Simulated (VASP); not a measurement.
```xyz
2
Lattice="3.1545 0.0000 0.0000 0.0000 3.0999 0.0000 0.0000 0.0000 3.1546" Properties=species:S:1:pos:R:3 pbc="T T T"
Zn     1.5773     1.5500     1.5773
Au     0.0632     0.0000     0.0000
```

The base run (VASP): PBE GGA, plane waves, VASP's PBE PAW potentials (set 64). Numerical set-up: 400 eV cut-off, 10×11×10 Γ-centred mesh, first-order Methfessel-Paxton smearing of 0.10 eV, potentials Zn Au.

One setting is varied; ΔE counts from the base run. The base run took about 30 core-seconds. Costs are core time on shared hosts, one run each; read them as rough ratios.

```csv
setting,cost over the base run,electronic steps,ΔE (meV/atom)
base run,reference,11,0.0
"AMIX = 0.2, BMIX = 0.0001, IMIX = 4",within a factor of 2,13,0.0
"AMIX = 1.0, BMIX = 1.0, IMIX = 4",within a factor of 2,14,0.0
"AMIX = 0.05, BMIX = 3.0, IMIX = 4",within a factor of 2,17,0.0
"AMIX = 0.2, BMIX = 3.0, IMIX = 1",about 4 times,43,0.0
"AMIX = 0.05, BMIX = 1.0, IMIX = 1",?,?,0.0
```

**Question.** What belongs in the gaps?

**Answer.** 
- AMIX = 0.05, BMIX = 1.0, IMIX = 1, cost over the base run: about 7 times
- AMIX = 0.05, BMIX = 1.0, IMIX = 1, electronic steps: 94

Left out are runs that failed, have no time on record or changed the cell.

The compound is AuZn in the CsCl type structure. The cell was not relaxed at this level, it is distorted from the ideal structure.
